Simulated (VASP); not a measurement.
These are PBEsol GGA, VASP's PBE PAW potentials (set 64) (plane waves; VASP) values and carry that method's errors.

The input files of a VASP run:

**POSCAR**
```
CaB6
1
    4.1264102205     0.0000000000     0.0000000000
    0.0000000000     4.1264102205     0.0000000000
    0.0000000000     0.0000000000     4.1264102205
Ca B
1 6
Direct
  0.0000000000   0.0000000000   0.0000000000
  0.7990154121   0.5000000000   0.5000000000
  0.5000000000   0.2009845879   0.5000000000
  0.5000000000   0.7990154121   0.5000000000
  0.2009845879   0.5000000000   0.5000000000
  0.5000000000   0.5000000000   0.7990154121
  0.5000000000   0.5000000000   0.2009845879
```

**KPOINTS**
```
Automatic
0
gamma
  12 12 12
0 0 0
```

INCAR:
```
! general
SYSTEM  = CaB6
PREC    = Accurate
ENCUT   = 520   ! plane-wave cut-off (eV)
LREAL   = .False.   ! projection in real space or not
LASPH   = .True.
NBANDS  = 54

! electronic loop
EDIFF   = 1E-7
NELM    = 100   ! most electronic steps
ALGO    = Normal

! smearing
ISMEAR  = 0
SIGMA   = 0.01

! functional
GGA     = PS   ! PBEsol

! output
LWAVE   = .False.
LCHARG  = .False.
NEDOS   = 1001   ! DOS grid

! other
LOPTICS = .True.
CSHIFT  = 0.1
```

POTCAR, in this order: Ca_sv B (PBE.64 set). Program: vasp_std.

Output

File OSZICAR:
```
       N       E                     dE             d eps       ncg     rms          rms(c)
DAV:   1     0.158869877894E+03    0.15887E+03   -0.11039E+04  9072   0.489E+02
DAV:   2    -0.432763792578E+02   -0.20215E+03   -0.18463E+03 10348   0.162E+02
DAV:   3    -0.519982127531E+02   -0.87218E+01   -0.85858E+01 10934   0.306E+01
DAV:   4    -0.521582700693E+02   -0.16006E+00   -0.15961E+00 11800   0.331E+00
DAV:   5    -0.521613142927E+02   -0.30442E-02   -0.30440E-02 10506   0.432E-01    0.102E+01
DAV:   6    -0.479002303603E+02    0.42611E+01   -0.10746E+00 10240   0.497E+00    0.510E+00
DAV:   7    -0.471235536414E+02    0.77668E+00   -0.99649E-01 11502   0.339E+00    0.148E+00
DAV:   8    -0.471155268102E+02    0.80268E-02   -0.14864E-01 10440   0.149E+00    0.657E-01
DAV:   9    -0.471044133764E+02    0.11113E-01   -0.15308E-02 11790   0.465E-01    0.146E-01
DAV:  10    -0.471044781808E+02   -0.64804E-04   -0.16253E-03 11134   0.126E-01    0.542E-02
DAV:  11    -0.471044627752E+02    0.15406E-04   -0.22713E-04 10384   0.557E-02    0.179E-02
DAV:  12    -0.471044518675E+02    0.10908E-04   -0.26405E-05 10112   0.197E-02    0.373E-03
DAV:  13    -0.471044520878E+02   -0.22033E-06   -0.15664E-06 10914   0.438E-03    0.108E-03
DAV:  14    -0.471044519691E+02    0.11867E-06   -0.60266E-08  8818   0.109E-03    0.677E-04
DAV:  15    -0.471044520319E+02   -0.62789E-07   -0.23771E-08  6380   0.461E-04
   1 F= -.47104452E+02 E0= -.47104452E+02  d E =-.773950E-10
 imaginary and real dielectric function
```

File OUTCAR:
```
------------------------ aborting loop because EDIFF is reached ----------------------------------------
  FORCE on cell =-STRESS in cart. coord.  units (eV):
  Direction    XX          YY          ZZ          XY          YZ          ZX
  --------------------------------------------------------------------------------------
  Total        0.1078267      0.1078267      0.1078267      0.0000000      0.0000000     -0.0000000
  in kB        2.4587800      2.4587800      2.4587800      0.0000000      0.0000000     -0.0000000
  external PRESSURE =       2.4587800 kB  Pullay stress =       0.0000000 kB
  volume of cell :       70.26
      direct lattice vectors                 reciprocal lattice vectors
     4.126410221  0.000000000  0.000000000     0.242341393  0.000000000  0.000000000
     0.000000000  4.126410221  0.000000000     0.000000000  0.242341393  0.000000000
     0.000000000  0.000000000  4.126410221     0.000000000  0.000000000  0.242341393
 POSITION                                       TOTAL-FORCE (eV/Angst)
 -----------------------------------------------------------------------------------
      0.00000      0.00000      0.00000         0.000000      0.000000      0.000000
      3.29707      2.06321      2.06321        -0.151521      0.000000     -0.000000
      2.06321      0.82934      2.06321         0.000000      0.151521     -0.000000
      2.06321      3.29707      2.06321         0.000000     -0.151521      0.000000
      0.82934      2.06321      2.06321         0.151521     -0.000000      0.000000
      2.06321      2.06321      3.29707        -0.000000      0.000000     -0.151521
      2.06321      2.06321      0.82934         0.000000     -0.000000      0.151521
 -----------------------------------------------------------------------------------
    total drift:                                0.000000     -0.000000     -0.000000
  FREE ENERGIE OF THE ION-ELECTRON SYSTEM (eV)
  ---------------------------------------------------
  free  energy   TOTEN  =       -47.1044520319 eV

  energy  without entropy=      -47.1044520319  energy(sigma->0) =      -47.10445203

 plasma frequency squared (from intraband transitions) (eV^2)
  --------------------------------------------------------------------------------------
       0.000      -0.000       0.000
      -0.000       0.000       0.000
      -0.000      -0.000       0.000

 plasma frequency squared (from interband transitions, int dw w eps(2)(w)) (eV^2)
  --------------------------------------------------------------------------------------
     454.981       0.000      -0.000      -0.000      -0.000       0.000
      -0.000       0.000     454.981       0.000      -0.000      -0.000
      -0.000      -0.000      -0.000       0.000     454.981       0.000
```
(Selected blocks of OUTCAR.)

The dielectric response may not be converged in the k-mesh. The gap on this mesh is only about 0.07 eV, so the zero intraband plasma frequency doesn't prove that the crystal is an insulator at this level: bands may still cross the Fermi level between the mesh points.

The compound is CaB6 in the cab6 structure. It was relaxed first, but not tightly: forces of 0.15 eV/Å remain on the boron atoms in this run.
